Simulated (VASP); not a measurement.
**A slab model of a single sheet of TiBr2**

Wanted: how a single sheet of TiBr2 relaxes, and what it costs to take an electron out.

Main program and level: VASP 6.6.1; PBEsol, no spin polarisation; plane waves and PAW (Br, Ti).

## Step 1: The structure

The cell holds 3 atoms: 2 Br and 1 Ti. Cell: a = 3.629 Å, b = 3.629 Å, c = 18.246 Å, α = 90.0°, β = 90.0°, γ = 120.0°. It derives from TiBr2. 1 sheet cut from a layered arrangement of the crystal. Vacuum lies along c.

Structure file:

```cif
data_structure
_symmetry_space_group_name_H-M 'P 1'
_symmetry_Int_Tables_number 1
_cell_length_a 3.6290
_cell_length_b 3.6290
_cell_length_c 18.2460
_cell_angle_alpha 90.000
_cell_angle_beta 90.000
_cell_angle_gamma 120.000
_cell_volume 208.10
loop_
_atom_site_label
_atom_site_type_symbol
_atom_site_fract_x
_atom_site_fract_y
_atom_site_fract_z
_atom_site_occupancy
Br1 Br 0.33333 0.66667 0.58895 1
Br2 Br 0.66667 0.33333 0.41105 1
Ti3 Ti 0.00000 0.00000 0.50000 1
```

## Step 2: Surface relaxation

All atoms relax at the fixed cell.

INCAR

```
SYSTEM = TiBr2
PREC = Normal
ENCUT = 300
EDIFF = 1E-05
NELM = 120
ISMEAR = 0
SIGMA = 0.05
LREAL = .FALSE.
ALGO = Fast
GGA = PS
NBANDS = 15
LASPH = .TRUE.
LORBIT = 11
LWAVE = .FALSE.
LCHARG = .FALSE.
KPAR = 2
IBRION = 2
NSW = 40
ISIF = 2
EDIFFG = -0.03
POTIM = 0.4
MAXMIX = 40
IDIPOL = 3
LDIPOL = .TRUE.
DIPOL = 0.5 0.5 0.5
```

POSCAR

```
TiBr2
1.0
    3.6290000000      0.0000000000      0.0000000000
   -1.8145000000      3.1428061900      0.0000000000
    0.0000000000      0.0000000000     18.2460000000
Br Ti
2 1
Direct
    0.3333333330      0.6666666670      0.5889510030
    0.6666666670      0.3333333330      0.4110489970
    0.0000000000      0.0000000000      0.5000000000
```

KPOINTS

```
Automatic mesh
0
Gamma
9 9 1
0 0 0
```

PAW data sets: Br and Ti (PBE family, release 64).

Command:

```
$ mpirun -np 2 vasp_std
```

Output:

```text
[banner, memory and clock lines left out]
running    2 mpi-ranks, on    1 nodes
 distrk:  each k-point on    1 cores,    2 groups
 distr:  one band on    1 cores,    1 groups

 POSCAR found type information on POSCAR BrTi
 POSCAR found :  2 types and       3 ions
|                                                                             |
|               ----> ADVICE to this user running VASP <----                  |
|                                                                             |
|     You enforced a specific xc type in the INCAR file but a different       |
|     [... a line on the potential file left out ...]
|     I HOPE YOU KNOW WHAT YOU ARE DOING!                                     |
|                                                                             |

 LDA part: xc-table for (Slater+PW92), standard interpolation
 POSCAR, INCAR and KPOINTS ok, starting setup
 FFT: planning ... GRIDC
 FFT: planning ... GRID_SOFT
 FFT: planning ... GRID
 WAVECAR not read
 entering main loop
       N       E                     dE             d eps       ncg     rms          rms(c)
DAV:   1     0.119782752739E+03    0.11978E+03   -0.45872E+03   360   0.575E+02
DAV:   2     0.108934836207E+01   -0.11869E+03   -0.11347E+03   525   0.156E+02
DAV:   3    -0.158236895748E+02   -0.16913E+02   -0.16697E+02   515   0.682E+01
DAV:   4    -0.162477416915E+02   -0.42405E+00   -0.42363E+00   451   0.120E+01
DAV:   5    -0.162543370272E+02   -0.65953E-02   -0.65946E-02   493   0.144E+00    0.110E+01
RMM:   6    -0.151316041153E+02    0.11227E+01   -0.42544E+00   360   0.111E+01    0.415E+00
RMM:   7    -0.150853667173E+02    0.46237E-01   -0.67347E-01   360   0.403E+00    0.229E+00
RMM:   8    -0.150912533625E+02   -0.58866E-02   -0.37612E-01   370   0.277E+00    0.421E-01
RMM:   9    -0.150920284116E+02   -0.77505E-03   -0.70257E-02   360   0.170E+00    0.583E-01
RMM:  10    -0.150877206393E+02    0.43078E-02   -0.14147E-02   360   0.759E-01    0.775E-02
RMM:  11    -0.150881200628E+02   -0.39942E-03   -0.25949E-03   371   0.259E-01    0.109E-01
RMM:  12    -0.150883239939E+02   -0.20393E-03   -0.13909E-03   360   0.253E-01    0.634E-02
RMM:  13    -0.150884945059E+02   -0.17051E-03   -0.52453E-04   348   0.862E-02    0.704E-02
RMM:  14    -0.150885233577E+02   -0.28852E-04   -0.84875E-05   312   0.549E-02    0.485E-02
RMM:  15    -0.150886166218E+02   -0.93264E-04   -0.27512E-04   362   0.919E-02    0.177E-02
RMM:  16    -0.150886453076E+02   -0.28686E-04   -0.43083E-05   284   0.319E-02    0.161E-02
RMM:  17    -0.150886580605E+02   -0.12753E-04   -0.58878E-06   222   0.132E-02    0.177E-02
RMM:  18    -0.150887034168E+02   -0.45356E-04   -0.74504E-05   336   0.528E-02    0.125E-02
RMM:  19    -0.150887006609E+02    0.27559E-05   -0.56070E-06   233   0.179E-02
   1 F= -.15088701E+02 E0= -.15086804E+02  d E =-.150887E+02
 curvature:   0.00 expect dE= 0.000E+00 dE for cont linesearch  0.000E+00
 trial: gam= 0.00000 g(F)=  0.837E-02 g(S)=  0.000E+00 ort = 0.000E+00 (trialstep = 0.100E+01)
 search vector abs. value=  0.837E-02
 bond charge predicted
       N       E                     dE             d eps       ncg     rms          rms(c)
DAV:   1    -0.150944034556E+02   -0.57000E-02   -0.44751E-01   465   0.356E+00    0.371E-01
RMM:   2    -0.151012669674E+02   -0.68635E-02   -0.27252E-02   360   0.111E+00    0.620E-01
RMM:   3    -0.150966932116E+02    0.45738E-02   -0.10497E-02   360   0.763E-01    0.204E-01
RMM:   4    -0.150961280369E+02    0.56517E-03   -0.35058E-03   361   0.334E-01    0.110E-01
RMM:   5    -0.150961097496E+02    0.18287E-04   -0.99591E-04   360   0.141E-01    0.100E-01
RMM:   6    -0.150962900526E+02   -0.18030E-03   -0.90139E-04   374   0.139E-01    0.133E-01
RMM:   7    -0.150961212451E+02    0.16881E-03   -0.11437E-04   315   0.603E-02    0.780E-02
RMM:   8    -0.150960637405E+02    0.57505E-04   -0.23305E-04   361   0.639E-02    0.262E-02
RMM:   9    -0.150960668470E+02   -0.31065E-05   -0.25245E-05   244   0.288E-02
   2 F= -.15096067E+02 E0= -.15094203E+02  d E =-.736619E-02
[...]
3 F= -.15102912E+02 E0= -.15100951E+02  d E =-.142118E-01
[...]
4 F= -.15102539E+02 E0= -.15099990E+02  d E =-.138384E-01
 curvature:   0.21 expect dE= 0.342E-03 dE for cont linesearch  0.342E-03
 ZBRENT: bracketing found
 ZBRENT: interpolating
 opt :   3.7646  next Energy=   -15.104886 (dE=-0.162E-01)
 bond charge predicted
       N       E                     dE             d eps       ncg     rms          rms(c)
DAV:   1    -0.151007621555E+02    0.17685E-02   -0.11300E+00   374   0.567E+00    0.567E-01
RMM:   2    -0.151052350746E+02   -0.44729E-02   -0.57820E-02   361   0.172E+00    0.192E-01
RMM:   3    -0.151050532523E+02    0.18182E-03   -0.53752E-03   368   0.583E-01    0.674E-02
RMM:   4    -0.151050909529E+02   -0.37701E-04   -0.11354E-03   363   0.226E-01    0.425E-02
RMM:   5    -0.151051117197E+02   -0.20767E-04   -0.15630E-04   365   0.906E-02    0.320E-02
RMM:   6    -0.151051119784E+02   -0.25870E-06   -0.37086E-05   291   0.390E-02
   5 F= -.15105112E+02 E0= -.15102918E+02  d E =-.164113E-01
 curvature:  -1.24 expect dE=-0.102E-04 dE for cont linesearch -0.102E-04
 trial: gam=-0.03041 g(F)=  0.825E-05 g(S)=  0.000E+00 ort = 0.263E-03 (trialstep = 0.155E+01)
 search vector abs. value=  0.824E-08
 reached required accuracy - stopping structural energy minimisation
```

The job ended after 20 s (2 MPI ranks of AMD EPYC 7R43, shared host; peak memory 0.28 GiB; 38 s of CPU time).

The logs omit lines about the potential files and the build; timing stands in the text.

From OUTCAR (step 2):

```text
ion  position               nearest neighbor table
   1  0.333  0.667  0.589-   3 2.65   3 2.65   3 2.65
   2  0.667  0.333  0.411-   3 2.65   3 2.65   3 2.65
   3  0.000  0.000  0.500-   1 2.65   2 2.65   1 2.65   2 2.65   2 2.65   1 2.65

  LATTYP: Found a hexagonal cell.
 ALAT       =     3.6290000000
 C/A-ratio  =     5.0278313585

 Subroutine GETGRP returns: Found 12 space group operations
 (whereof 12 operations were pure point group operations)

The static configuration has the point symmetry D_3d.

 Found     12 irreducible k-points:

   k-points           NKPTS =     12   k-points in BZ     NKDIM =     12   number of bands    NBANDS=     15

   dimension x,y,z NGX =    16 NGY =   16 NGZ =   80
   dimension x,y,z NGXF=    32 NGYF=   32 NGZF=  160

   ENCUT  =  300.0 eV  22.05 Ry    4.70 a.u.   5.13  5.13 25.77*2*pi/ulx,y,z

   NELECT =      18.0000    total number of electrons

 k-points in reciprocal lattice and weights: Automatic mesh
   0.00000000  0.00000000  0.00000000       0.012
   0.11111111  0.00000000  0.00000000       0.074
   0.22222222  0.00000000  0.00000000       0.074
   0.33333333  0.00000000  0.00000000       0.074
   0.44444444  0.00000000  0.00000000       0.074
   0.11111111  0.11111111  0.00000000       0.074
   0.22222222  0.11111111  0.00000000       0.148
   0.33333333  0.11111111  0.00000000       0.148
   0.44444444  0.11111111  0.00000000       0.074
   0.22222222  0.22222222  0.00000000       0.074
   0.33333333  0.22222222  0.00000000       0.148
   0.33333333  0.33333333  0.00000000       0.025

 dipolmoment           0.000000      0.000000      0.000000 electrons x Angstroem

 average (electrostatic) potential at core
       1 -68.6010       2 -68.6010       3 -31.5689

 E-fermi :  -1.0597

 k-point     1 :       0.0000    0.0000    0.0000
  band No.  band energies     occupation
    ...
      7      -4.2799      2.00000
      8      -4.2799      2.00000
      9      -1.1743      1.99880
     10      -1.1743      1.99880
     11      -1.0922      1.64153
     12       0.4152      0.00000
     13       0.4152      0.00000
     14       1.2365      0.00000
     15       2.2433      0.00000

 k-point     2 :       0.1111    0.0000    0.0000
  band No.  band energies     occupation
    ...
      5      -5.5248      2.00000
      6      -5.1733      2.00000
      7      -4.9037      2.00000
      8      -4.4580      2.00000
      9      -1.2506      2.00000
     10      -1.0075      0.13972
     11      -0.9307      0.00026
     12       0.1654      0.00000
     13       0.4020      0.00000
     14       1.6906      0.00000
    ...

 k-point     3 :       0.2222    0.0000    0.0000
  band No.  band energies     occupation
    ...
      5      -6.0340      2.00000
      6      -5.5652      2.00000
      7      -5.2105      2.00000
      8      -4.8226      2.00000
      9      -1.5026      2.00000
     10      -0.6881      0.00000
     11      -0.6246      0.00000
     12       0.1185      0.00000
     13       0.4348      0.00000
     14       2.5387      0.00000
    ...

  Total       -1.8012967     -1.8012967     -0.0329443      0.0000000      0.0000000      0.0000000
  in kB      -13.8683121    -13.8683121     -0.2536406      0.0000000      0.0000000      0.0000000
  external PRESSURE =      -9.3300883 kB  Pullay stress =       0.0000000 kB

  energy-cutoff  :      300.00
  volume of cell :      208.10
      direct lattice vectors                 reciprocal lattice vectors
     3.629000000  0.000000000  0.000000000     0.275558005  0.159093488  0.000000000
    -1.814500000  3.142806190  0.000000000     0.000000000  0.318186977  0.000000000
     0.000000000  0.000000000 18.246000000     0.000000000  0.000000000  0.054806533

 POSITION                                       TOTAL-FORCE (eV/Angst)
 -----------------------------------------------------------------------------------
     -0.00000      2.09520     10.69814        -0.000000     -0.000000     -0.010341
      1.81450      1.04760      7.54786         0.000000      0.000000      0.010341
      0.00000      0.00000      9.12300        -0.000000     -0.000000      0.000000
 -----------------------------------------------------------------------------------
    total drift:                               -0.000000     -0.000000      0.000000

  FREE ENERGIE OF THE ION-ELECTRON SYSTEM (eV)
  ---------------------------------------------------
  free  energy   TOTEN  =       -15.1051119784 eV

  energy  without entropy=      -15.1007249376  energy(sigma->0) =      -15.10291846

 reached required accuracy - stopping structural energy minimisation

 vacuum level on the upper side and lower side of the slab         2.608         2.608

 total charge
# of ion       s       p       d       tot
------------------------------------------
    1        1.602   3.229   0.039   4.870
    2        1.602   3.229   0.039   4.870
    3        0.325   0.451   2.489   3.265
--------------------------------------------------
tot          3.530   6.909   2.566  13.005

[... 3 further parts left out ...]
```

This run has no spin polarisation, so a moment on Ti, if there is one, isn't seen. The PAW data sets were made with PBE, which is usual practice but a small mismatch for other functionals. The data set Ti keeps the semicore shell frozen, which is cheaper and a little less accurate. The run keeps the 12 symmetry operations of its start, so it cannot find a distortion of lower symmetry.

The steps of the relaxation:

```
step  energy less that of the first step (eV)  largest force (eV/Å)
   1                                   0.0000                0.3294
   2                                  -0.0074                0.2398
   3                                  -0.0142                0.1183
   4                                  -0.0138                0.1437
   5                                  -0.0164                0.0103
```

The atoms that moved most (Å):

```
atom     dx     dy      dz  length
 Br1  0.000  0.000  -0.048   0.048
 Br2  0.000  0.000   0.048   0.048
```

Final coordinates:

```cif
data_structure
_symmetry_space_group_name_H-M 'P 1'
_symmetry_Int_Tables_number 1
_cell_length_a 3.6290
_cell_length_b 3.6290
_cell_length_c 18.2460
_cell_angle_alpha 90.000
_cell_angle_beta 90.000
_cell_angle_gamma 120.000
_cell_volume 208.10
loop_
_atom_site_label
_atom_site_type_symbol
_atom_site_fract_x
_atom_site_fract_y
_atom_site_fract_z
_atom_site_occupancy
Br1 Br 0.33333 0.66667 0.58633 1
Br2 Br 0.66667 0.33333 0.41367 1
Ti3 Ti 0.00000 0.00000 0.50000 1
```

Numbers from this step:

```yaml
electronic_cycles: 49
electrons: 18
free_energy_toten: -15.11 eV
energy_at_zero_smearing: -15.10 eV
fermi_energy: -1.060 eV
labelled_metallic_from_the_levels_on_this_mesh: yes
dipole_moment: 0, 0, 0 e·Å
```

The run ended after 5 ionic steps, 0.016 eV below its first step, once the forces on the free atoms met EDIFFG = -0.03.

Only the dipole across the slab is computed (IDIPOL = 3); zeros along the plane are no results.

(Continued in part 2 of 3.)

[Lines on the potential files, build, host, timing and source positions are cut from VASP's logs without a mark.]

[Logs are printed without paths, hosts, clocks, repeated set-up lines and the standing remarks that a program may print on its own settings, such as how far it seeks lower states.]

[Hosts, paths, dates, database ids (printed as entryN), source tags and the programs' standing remarks are cut or masked in the printed files.]

[In band tables of VASP the shares of atoms and orbitals are scaled to a sum of 1 inside the atoms' spheres.]

[Runs that stopped without an error message from VASP are left out.]
